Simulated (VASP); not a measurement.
Method: PBE GGA with D4 dispersion, VASP's PBE PAW potentials (set 64) (plane waves; VASP).

Input for VASP

INCAR:
```
SYSTEM=IrO2
PREC=Accurate; ENCUT=520; LREAL=.False.
LASPH=.True.
EDIFF=1E-6; NELM=100; ALGO=Normal
LMAXMIX=6
ISMEAR=1; SIGMA=0.1
GGA=PE; IVDW=13
IBRION=2; NSW=60; ISIF=3
EDIFFG=-0.02
LWAVE=.False.; LCHARG=.False.
```

File KPOINTS:
```
Automatic mesh
0
Gamma
6 6 9
0 0 0
```

### POSCAR
```
IrO2
1
    4.5161328174    -0.0000000000     0.0000000000
   -0.0000000000     4.5161328174     0.0000000000
    0.0000000000     0.0000000000     3.1758877352
Ir O
2 4
Direct
  0.0000000000   0.0000000000   0.0000000000
  0.5000000000   0.5000000000   0.5000000000
  0.3083807036   0.3083807036   1.0000000000
  0.8083807036   0.1916192964   0.5000000000
  0.1916192964   0.8083807036   0.5000000000
  0.6916192964   0.6916192964   0.0000000000
```

POTCAR, in this order: Ir O (PBE.64 set). Program: vasp_std.

What VASP printed:

File OSZICAR:
```
       N       E                     dE             d eps       ncg     rms          rms(c)
DAV:   1     0.474468797526E+03    0.47447E+03   -0.21589E+04  2500   0.167E+03
DAV:   2     0.114768943220E+02   -0.46299E+03   -0.45337E+03  2548   0.477E+02
DAV:   3    -0.476467401984E+02   -0.59124E+02   -0.57938E+02  3645   0.163E+02
DAV:   4    -0.501474727533E+02   -0.25007E+01   -0.24504E+01  3106   0.315E+01
DAV:   5    -0.502172006812E+02   -0.69728E-01   -0.69626E-01  3282   0.575E+00    0.490E+01
DAV:   6    -0.430866870657E+02    0.71305E+01   -0.52632E+01  3757   0.637E+01    0.227E+01
DAV:   7    -0.423696967067E+02    0.71699E+00   -0.65222E+00  3791   0.303E+01    0.148E+01
DAV:   8    -0.422619594426E+02    0.10774E+00   -0.63020E-01  3956   0.872E+00    0.919E-01
DAV:   9    -0.422582557422E+02    0.37037E-02   -0.30200E-02  3075   0.133E+00    0.459E-01
DAV:  10    -0.422563426363E+02    0.19131E-02   -0.69946E-03  3387   0.994E-01    0.138E-01
DAV:  11    -0.422562708783E+02    0.71758E-04   -0.12524E-03  3010   0.249E-01    0.499E-02
DAV:  12    -0.422562760156E+02   -0.51373E-05   -0.87414E-05  3786   0.130E-01    0.344E-02
DAV:  13    -0.422562765724E+02   -0.55685E-06   -0.17963E-05  3114   0.339E-02    0.379E-03
DAV:  14    -0.422562765930E+02   -0.20592E-07   -0.50184E-07  1766   0.593E-03
   1 F= -.44109121E+02 E0= -.44109464E+02  d E =-.441091E+02
       N       E                     dE             d eps       ncg     rms          rms(c)
DAV:   1    -0.422551917631E+02    0.10848E-02   -0.10575E-01  2527   0.263E+00    0.300E-01
DAV:   2    -0.422542872210E+02    0.90454E-03   -0.33128E-03  3253   0.485E-01    0.166E-01
DAV:   3    -0.422539264150E+02    0.36081E-03   -0.11039E-03  3275   0.264E-01    0.615E-02
DAV:   4    -0.422539223823E+02    0.40327E-05   -0.74672E-05  2871   0.694E-02    0.280E-02
DAV:   5    -0.422539204527E+02    0.19296E-05   -0.81617E-06  3422   0.287E-02    0.353E-03
DAV:   6    -0.422539205628E+02   -0.11008E-06   -0.66196E-07  1526   0.925E-03
   2 F= -.44109229E+02 E0= -.44109556E+02  d E =-.107988E-03
       N       E                     dE             d eps       ncg     rms          rms(c)
DAV:   1    -0.422552887015E+02   -0.13682E-02   -0.18651E-02  2525   0.111E+00    0.126E-01
DAV:   2    -0.422551287963E+02    0.15991E-03   -0.58269E-04  3241   0.204E-01    0.697E-02
DAV:   3    -0.422550643586E+02    0.64438E-04   -0.19391E-04  3284   0.110E-01    0.259E-02
DAV:   4    -0.422550631511E+02    0.12075E-05   -0.12964E-05  2780   0.290E-02    0.119E-02
DAV:   5    -0.422550622847E+02    0.86638E-06   -0.11874E-06  1596   0.123E-02
   3 F= -.44109328E+02 E0= -.44109661E+02  d E =-.206641E-03
       N       E                     dE             d eps       ncg     rms          rms(c)
DAV:   1    -0.422549435029E+02    0.11965E-03   -0.21220E-02  2502   0.114E+00    0.561E-02
DAV:   2    -0.422549439377E+02   -0.43482E-06   -0.43200E-04  3267   0.180E-01    0.306E-02
DAV:   3    -0.422549330987E+02    0.10839E-04   -0.17884E-05  3457   0.349E-02    0.150E-02
DAV:   4    -0.422549319978E+02    0.11008E-05   -0.20421E-06  1528   0.116E-02    0.529E-03
DAV:   5    -0.422549320272E+02   -0.29376E-07   -0.37050E-07  1316   0.697E-03
   4 F= -.44109384E+02 E0= -.44109712E+02  d E =-.565041E-04
```

### OUTCAR
```
------------------------ aborting loop because EDIFF is reached ----------------------------------------
  Edisp (eV):   -1.85445
  FORCE on cell =-STRESS in cart. coord.  units (eV):
  Direction    XX          YY          ZZ          XY          YZ          ZX
  --------------------------------------------------------------------------------------
  Total      -0.00304    -0.00304     0.01921    -0.00000     0.00000     0.00000
  in kB      -0.07529    -0.07529     0.47568    -0.00000     0.00000     0.00000
  external pressure =        0.11 kB  Pullay stress =        0.00 kB
  volume of cell :       64.71
      direct lattice vectors                 reciprocal lattice vectors
     4.511367492 -0.000000000  0.000000000     0.221662279  0.000000000  0.000000000
    -0.000000000  4.511367492  0.000000000     0.000000000  0.221662279  0.000000000
     0.000000000  0.000000000  3.179643691     0.000000000  0.000000000  0.314500648
  FREE ENERGIE OF THE ION-ELECTRON SYSTEM (eV)
  ---------------------------------------------------
  free  energy   TOTEN  =       -44.1093843196 eV

  energy  without entropy=      -44.1103661106  energy(sigma->0) =      -44.10971158

 reached required accuracy - stopping structural energy minimisation
```
(Selected blocks of OUTCAR.)

### CONTCAR
```
IrO2
   1.00000000000000
     4.5113674918401019   -0.0000000000000000    0.0000000000000000
    -0.0000000000000000    4.5113674918401019    0.0000000000000000
     0.0000000000000000    0.0000000000000000    3.1796436909641188
  Ir              O
     2     4
Direct
     1.0000000000000000    1.0000000000000000    1.0000000000000000
     0.5000000000000000    0.5000000000000000    0.5000000000000000
     0.3084731659330622    0.3084731659330622    1.0000000000000000
     0.8084731659330622    0.1915268340669378    0.5000000000000000
     0.1915268340669378    0.8084731659330622    0.5000000000000000
     0.6915268340669378    0.6915268340669378    0.0000000000000000
```

### OUTCAR
```
 val. band max:        6.0148888231   @ k =   0.5000   0.3333   0.1111

 cond. band min:       6.0229633583   @ k =   0.3333   0.1667   0.4444


 Fermi energy:         6.0159660511

 k-point     1 :       0.0000    0.0000    0.0000
  band No.  band energies     occupation
      1     -15.0778      2.00000
      2     -13.8930      2.00000
      3     -12.8472      2.00000
      4     -12.8472      2.00000
      5      -3.6800      2.00000
      6      -3.4392      2.00000
      7      -1.8422      2.00000
      8      -1.8422      2.00000
      9      -1.7194      2.00000
     10       0.9302      2.00000
     11       1.2206      2.00000
     12       1.2206      2.00000
     13       2.5028      2.00000
     14       3.1831      2.00000
     15       3.1831      2.00000
     16       3.4730      2.00000
     17       3.6325      2.00000
     18       3.6325      2.00000
     19       3.7099      2.00000
     20       3.7815      2.00000
     21       3.8678      2.00000
     22       6.7507     -0.00000
     23       7.2499     -0.00000
     24      10.1337      0.00000
     25      10.1883      0.00000

 k-point     2 :       0.1667    0.0000    0.0000
  band No.  band energies     occupation
      1     -14.9717      2.00000
      2     -13.8815      2.00000
      3     -12.9831      2.00000
      4     -12.9100      2.00000
      5      -3.4057      2.00000
      6      -3.2297      2.00000
      7      -1.8194      2.00000
      8      -1.8070      2.00000
      9      -1.5333      2.00000
     10       0.7783      2.00000
     11       0.8329      2.00000
     12       0.8676      2.00000
     13       2.0265      2.00000
     14       2.3860      2.00000
     15       2.8632      2.00000
     16       3.6584      2.00000
     17       3.7775      2.00000
     18       3.8793      2.00000
     19       4.0877      2.00000
     20       4.1914      2.00000
     21       4.2212      2.00000
     22       7.0110     -0.00000
     23       7.2488     -0.00000
...
```

Unless said otherwise, spin-orbit coupling is left out, though it shifts the bands of the heavy elements here.

The compound is IrO2 in the rutile structure. This run relaxes it. Symmetry was kept, so distortions that lower it aren't found. The start is the result of an earlier pass.
